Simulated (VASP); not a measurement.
Method: PBE GGA, VASP's PBE PAW potentials (set 64) (plane waves; VASP).

Input for VASP

**KPOINTS**
```
Automatic mesh
0
Gamma
8 8 8
0 0 0
```

POSCAR:
```
Be2C
1
    0.0000000000     2.1700000000     2.1700000000
    2.1700000000     0.0000000000     2.1700000000
    2.1700000000     2.1700000000     0.0000000000
Be C
2 1
Direct
  0.2500000000   0.2500000000   0.2500000000
  0.7500000000   0.7500000000   0.7500000000
  0.0000000000   0.0000000000   0.0000000000
```

**INCAR**
```
SYSTEM = Be2C
ALGO = Normal   ! blocked Davidson
LREAL = .False.   ! projection in real space or not
EDIFF = 1E-6   ! SCF stop (eV)
SIGMA = 0.2   ! width (eV)
ISMEAR = 0
LWAVE = .False.
LASPH = .True.   ! aspherical one-centre terms
ENCUT = 520   ! plane-wave cut-off (eV)
ISIF = 2
PREC = Accurate
GGA = PE
LCHARG = .False.
NELM = 100
```

POTCAR, in this order: Be C (PBE.64 set). Program: vasp_std.

Output of the run:

**OSZICAR**
```
       N       E                     dE             d eps       ncg     rms          rms(c)
DAV:   1     0.714382917127E+01    0.71438E+01   -0.40600E+03   464   0.916E+02
DAV:   2    -0.180750705461E+02   -0.25219E+02   -0.24019E+02   728   0.134E+02
DAV:   3    -0.185503821735E+02   -0.47531E+00   -0.46568E+00   560   0.185E+01
DAV:   4    -0.185519857207E+02   -0.16035E-02   -0.16035E-02   768   0.114E+00
DAV:   5    -0.185519865424E+02   -0.82174E-06   -0.82172E-06   552   0.170E-02    0.532E+00
DAV:   6    -0.175184321072E+02    0.10336E+01   -0.41631E+00   512   0.114E+01    0.213E+00
DAV:   7    -0.174639317118E+02    0.54500E-01   -0.14626E-01   624   0.309E+00    0.125E+00
DAV:   8    -0.174547827880E+02    0.91489E-02   -0.98617E-03   488   0.148E+00    0.145E-01
DAV:   9    -0.174548227223E+02   -0.39934E-04   -0.54705E-05   776   0.713E-02    0.114E-01
DAV:  10    -0.174548695531E+02   -0.46831E-04   -0.13077E-04   512   0.102E-01    0.117E-02
DAV:  11    -0.174548660678E+02    0.34853E-05   -0.37710E-05   560   0.346E-02    0.315E-03
DAV:  12    -0.174548658329E+02    0.23493E-06   -0.14604E-06   392   0.101E-02
   1 F= -.17454866E+02 E0= -.17454866E+02  d E =-.320721E-06
```

### OUTCAR
```
------------------------ aborting loop because EDIFF is reached ----------------------------------------
  FORCE on cell =-STRESS in cart. coord.  units (eV):
  Direction    XX          YY          ZZ          XY          YZ          ZX
  --------------------------------------------------------------------------------------
  Total       -0.1538056     -0.1538056     -0.1538056     -0.0000000      0.0000000     -0.0000000
  in kB      -12.0579534    -12.0579534    -12.0579534     -0.0000000      0.0000000     -0.0000000
  external PRESSURE =     -12.0579534 kB  Pullay stress =       0.0000000 kB
  volume of cell :       20.44
      direct lattice vectors                 reciprocal lattice vectors
     0.000000000  2.170000000  2.170000000    -0.230414747  0.230414747  0.230414747
     2.170000000  0.000000000  2.170000000     0.230414747 -0.230414747  0.230414747
     2.170000000  2.170000000  0.000000000     0.230414747  0.230414747 -0.230414747
  FREE ENERGIE OF THE ION-ELECTRON SYSTEM (eV)
  ---------------------------------------------------
  free  energy   TOTEN  =       -17.4548658329 eV

  energy  without entropy=      -17.4548655122  energy(sigma->0) =      -17.45486567
```
(Selected blocks of OUTCAR.)

The compound is Be2C in the antifluorite structure. The cell was not relaxed at this level. The run is one of a series of settings (SIGMA = 0.2 against the base run), some of them coarse on purpose.
